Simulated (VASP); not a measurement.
# GdGe2 (P6/mmm) in VASP: further runs, part 2 of 2

VASP 6.6.1.

**3. Single point, PBEsol, collinear spin, ferromagnetic start (22.00 Å³/atom)**

This run uses another cell than the first one, of 22.00 Å³/atom.

INCAR

```
  ALGO = Normal
  EDIFF = 1E-6
  ENCUT = 520
  GGA = PS
  ISIF = 2
  ISMEAR = 0
  ISPIN = 2
  LASPH = T
  LCHARG = F
  LMAXMIX = 6
  LORBIT = 11
  LREAL = F
  LWAVE = F
  MAGMOM = 7.62 0 0
  NBANDS = 34
  NELM = 150
  PREC = Accurate
  SIGMA = 0.05
```

KPOINTS

```
k-points
0
Gamma
  10 10 8
```

POSCAR

```
GdGe2
1.0
    4.3873274504      0.0000000000      0.0000000000
   -2.1936637252      3.7995370268      0.0000000000
    0.0000000000      0.0000000000      3.9587386669
Gd Ge
1 2
Direct
    0.0000000000      0.0000000000      0.0000000000
    0.3333333333      0.6666666667      0.5000000000
    0.6666666667      0.3333333333      0.5000000000
```

Potentials or basis: VASP PAW PBE potentials, release 64 (Gd, Ge_d).

On the command line:

```console
> cat potpaw_PBE.64/Gd/POTCAR potpaw_PBE.64/Ge_d/POTCAR > POTCAR
> mpirun -np 1 vasp_std > vasp.out
```

OUTCAR:

```text
EDIFF = 1E-6
   ENCUT = 520
   GGA = PS
   ISIF = 2
   ISMEAR = 0
   ISPIN = 2
   LASPH = T
   LORBIT = 11
   LREAL = F
   NELM = 150
   PREC = Accurate

 ion  position               nearest neighbor table
   1  0.000  0.000  0.000-   2 3.21   3 3.21   2 3.21   3 3.21   3 3.21   3 3.21   2 3.21   2 3.21
                             3 3.21   3 3.21   2 3.21   2 3.21
   2  0.333  0.667  0.500-   3 2.53   3 2.53   3 2.53   1 3.21   1 3.21   1 3.21   1 3.21   1 3.21
                             1 3.21
   3  0.667  0.333  0.500-   2 2.53   2 2.53   2 2.53   1 3.21   1 3.21   1 3.21   1 3.21   1 3.21
                             1 3.21

  LATTYP: Found a hexagonal cell.
 ALAT       =     4.3873274504
 C/A-ratio  =     0.9023121050

  Lattice vectors:

 A1 = (   4.3873274504,   0.0000000000,   0.0000000000)
 A2 = (  -2.1936637252,   3.7995370268,   0.0000000000)
 A3 = (   0.0000000000,   0.0000000000,   3.9587386669)

Analysis of symmetry for initial positions (statically):
=====================================================================
 Subroutine PRICEL returns:
 Original cell was already a primitive cell.

 Routine SETGRP: Setting up the symmetry group for a
 hexagonal supercell.

 Subroutine GETGRP returns: Found 24 space group operations
 (whereof 24 operations were pure point group operations)
 out of a pool of 24 trial point group operations.

The static configuration has the point symmetry D_6h.

Analysis of symmetry for dynamics (positions and initial velocities):
=====================================================================
 Subroutine PRICEL returns:
 Original cell was already a primitive cell.

 Routine SETGRP: Setting up the symmetry group for a
 hexagonal supercell.

 Subroutine GETGRP returns: Found 24 space group operations
 (whereof 24 operations were pure point group operations)
 out of a pool of 24 trial point group operations.

The dynamic configuration has the point symmetry D_6h.

Analysis of structural, dynamic, and magnetic symmetry:
=====================================================================
 Subroutine PRICEL returns:
 Original cell was already a primitive cell.

 Routine SETGRP: Setting up the symmetry group for a
 hexagonal supercell.

 Subroutine GETGRP returns: Found 24 space group operations
 (whereof 24 operations were pure point group operations)
 out of a pool of 24 trial point group operations.

The overall configuration has the point symmetry D_6h.

 Subroutine INISYM returns: Found 24 space group operations
 (whereof 24 operations are pure point group operations),
 and found     1 'primitive' translations

----------------------------------------------------------------------------------------

                                     Primitive cell

  volume of cell :      65.9914

  direct lattice vectors                    reciprocal lattice vectors
     4.387327450  0.000000000  0.000000000     0.227929192  0.131594980  0.000000000
    -2.193663725  3.799537027  0.000000000     0.000000000  0.263189960  0.000000000
     0.000000000  0.000000000  3.958738667     0.000000000  0.000000000  0.252605712

  length of vectors
     4.387327450  4.387327450  3.958738667     0.263189961  0.263189960  0.252605712

  position of ions in fractional coordinates (direct lattice)
     0.000000000  0.000000000  0.000000000
     0.333333333  0.666666667  0.500000000
     0.666666667  0.333333333  0.500000000
[... 79 lines left out ...]
   LREAL  =      F    real-space projection
   EDIFFG = 0.1E-04   stopping-criterion for IOM
   NSW    =      0    number of steps for IOM
   IBRION =     -1    ionic relax: 0-MD 1-quasi-New 2-CG
   NFREE  =      0    steps in history (QN), initial steepest desc. (CG)
   ISIF   =      2    stress and relaxation
   ISYM   =      2    0-nonsym 1-usesym 2-fastsym
   POTIM  = 0.5000    time-step for ionic-motion
   TEBEG  =    0.0;   TEEND  =   0.0 temperature during run
   PSTRESS=    0.0 pullay stress
   NELECT =      46.0000    total number of electrons
   NUPDOWN=      -1.0000    fix difference up-down
   EMIN   =  10.00;   EMAX   =-10.00  energy-range for DOS
   EFERMI =   0.00;   METHOD = LEGACY
   ISMEAR =     0;   SIGMA  =   0.05  broadening in eV -4-tet -1-fermi 0-gaus
   EFERMI_NEDOS =   21; number of points for ismear=-14 and -15
   IALGO  =     38    algorithm
   IMIX   =      4    mixing-type and parameters
     AMIX     =   0.40;   BMIX     =  1.00
     AMIX_MAG =   1.60;   BMIX_MAG =  1.00
  volume/ion in A,a.u.               =      22.00       148.44
  Fermi-wavevector in a.u.,A,eV,Ry     =   1.451549  2.743029 28.667385  2.106993
  Thomas-Fermi vector in A             =   2.569033
   LORBIT       =     11    0 simple, 1 ext, 2 COOP (PROOUT), +10 PAW based schemes
   GGA     = PS    functional components
   LHFCALC =     F    Hartree Fock is set to
   AEXX    =    0.0000 exact exchange contribution
   IVDW    =     0    specifies the selected vdW correction
   LEPSILON=     F    determine dielectric tensor
   LRPA    =     F    only Hartree local field effects (RPA)
 spin polarized calculation
 Gauss-broadening in eV      SIGMA  =   0.05
  energy-cutoff  :      520.00
  volume of cell :       65.99
 maximum number of plane-waves:      1790
 NGX is ok and might be reduce to    36
   NGX = 17   NGY = 17   NGZ = 15

 number of electron      45.9999983 magnetization       6.9815614

 Free energy of the ion-electron system (eV)
  ---------------------------------------------------
  ext. energy  EPLUGINS =         0.00000000
  ---------------------------------------------------
  free energy    TOTEN  =       -23.69131122 eV

  energy without entropy =      -23.68907984  energy(sigma->0) =      -23.69019553

 E-fermi :   5.3786     XC(G=0): -11.1052

 val. band max:        5.3757030279   @ k =   0.1000   0.0000   0.3750
 cond. band min:       5.3805656640   @ k =   0.4000   0.2000   0.0000
 fundamental gap:      0.0048626361
 Fermi energy:         5.3785837655

 spin component 1

 k-point     1 :       0.0000    0.0000    0.0000
  band No.  band energies     occupation
      1     -39.8208      1.00000
      2     -19.1437      1.00000
      3     -19.1437      1.00000
      4     -19.0962      1.00000
      5     -19.0719      1.00000
      6     -19.0719      1.00000
[... 877 lines left out ...]
     33      11.0735      0.00000
     34      12.1783      0.00000

 [... further k-points ...]

 spin component 2

 k-point     1 :       0.0000    0.0000    0.0000
  band No.  band energies     occupation
      1     -36.7296      1.00000
      2     -19.1449      1.00000
      3     -19.1449      1.00000
      4     -19.1004      1.00000
      5     -19.0749      1.00000
      6     -19.0749      1.00000
[... 877 lines left out ...]
     33      11.3785      0.00000
     34      12.7207      0.00000

 [... further k-points ...]

------------------------ aborting loop because EDIFF is reached ----------------------------------------

  FORCE on cell =-STRESS in cart. coord.  units (eV):
  Direction    XX          YY          ZZ          XY          YZ          ZX
  --------------------------------------------------------------------------------------
  -------------------------------------------------------------------------------------
  Total       -0.9921385     -0.9921385     -1.0092952      0.0000000      0.0000000      0.0000000
  in kB      -24.0876993    -24.0876993    -24.5042390      0.0000000      0.0000000      0.0000000
  external PRESSURE =     -24.2265459 kB  Pullay stress =       0.0000000 kB

 VOLUME and BASIS-vectors are now :
 -----------------------------------------------------------------------------
  energy-cutoff  :      520.00
  volume of cell :       65.99
      direct lattice vectors                 reciprocal lattice vectors
     4.387327450  0.000000000  0.000000000     0.227929192  0.131594980  0.000000000
    -2.193663725  3.799537027  0.000000000     0.000000000  0.263189960  0.000000000
     0.000000000  0.000000000  3.958738667     0.000000000  0.000000000  0.252605712

 POSITION                                       TOTAL-FORCE (eV/Angst)
 -----------------------------------------------------------------------------------
      0.00000      0.00000      0.00000        -0.000000      0.000000      0.000000
     -0.00000      2.53302      1.97937         0.000000     -0.000000      0.000000
      2.19366      1.26651      1.97937        -0.000000      0.000000      0.000000
 -----------------------------------------------------------------------------------
    total drift:                                0.000000      0.000000     -0.000000

  FREE ENERGIE OF THE ION-ELECTRON SYSTEM (eV)
  ---------------------------------------------------
  free  energy   TOTEN  =       -23.6913112207 eV

  energy  without entropy=      -23.6890798415  energy(sigma->0) =      -23.69019553

 total charge

# of ion       s       p       d       f       tot
--------------------------------------------------
    1        2.017   5.576   0.526   7.050  15.170
    2        1.177   1.170  10.029   0.000  12.377
    3        1.177   1.170  10.029   0.000  12.377
--------------------------------------------------
tot          4.372   7.916  20.585   7.050  39.923

 magnetization (x)

# of ion       s       p       d       f       tot
--------------------------------------------------
    1       -0.004  -0.073   0.086   6.746   6.755
    2        0.002  -0.019   0.002   0.000  -0.015
    3        0.002  -0.019   0.002   0.000  -0.015
--------------------------------------------------
tot         -0.001  -0.111   0.090   6.746   6.725
```

stdout:

```text
POSCAR found type information on POSCAR GdGe
 POSCAR found :  2 types and       3 ions
 scaLAPACK will be used
 -----------------------------------------------------------------------------
|                                                                             |
|                                                                             |
|     You enforced a specific xc type in the INCAR file but a different       |
|     I HOPE YOU KNOW WHAT YOU ARE DOING!                                     |
|                                                                             |
 -----------------------------------------------------------------------------

 LDA part: xc-table for (Slater+PW92), standard interpolation
 POSCAR, INCAR and KPOINTS ok, starting setup
 FFT: planning ... GRIDC
 FFT: planning ... GRID_SOFT
 FFT: planning ... GRID
 WAVECAR not read
 entering main loop
```

Wall time 8.9 min (1 thread of Intel Xeon 6975P-C (Granite Rapids), shared host); peak memory 0.43 GiB.

What came out:

```
Free energy                                           : -23.6913 eV
Pressure                                              : -2.4 GPa
Net moment                                            : 6.98 μB per cell
Site moments                                          : Gd +6.75; Ge -0.01 μB
Valence electrons inside the program's atomic spheres : Gd 15.17; Ge 12.38
```

Levels at points of the mesh, in eV from the Fermi level:
Spin up:
```csv
k point,band 23,band 24,band 25,band 26,band 27,band 28,band 29,band 30,band 31,band 32
"(0.00, 0.00, 0.00)",-3.23,-3.07,-3.07,-1.05,-0.82,1.73,1.73,2.54,2.54,3.04
"(0.50, 0.00, 0.00)",-4.58,-3.26,-2.58,-1.48,1.91,2.03,2.07,2.27,2.98,4.27
"(0.00, 0.00, 0.50)",-4.59,-2.70,-1.76,-1.76,-0.88,-0.88,0.81,0.81,2.19,3.81
"(0.50, 0.00, 0.50)",-4.55,-4.05,-2.92,-2.71,-0.32,3.10,3.14,3.79,4.26,4.38
```
Spin down:
```csv
k point,band 18,band 19,band 20,band 21,band 22,band 23
"(0.00, 0.00, 0.00)",-2.97,-1.25,-0.35,0.28,0.28,0.53
"(0.50, 0.00, 0.00)",-2.30,-1.27,0.24,0.44,0.51,0.56
"(0.00, 0.00, 0.50)",-2.09,-2.09,-0.52,-0.52,0.18,0.48
"(0.50, 0.00, 0.50)",-2.72,-2.57,-0.35,0.51,0.52,0.53
```

Caveat: the PAW data sets were made with another functional, which shifts forces and pressure a little; spin-orbit coupling is left out, which moves the levels of the heavy elements; semilocal functionals describe open f shells poorly, which spoils levels, moments and volumes.
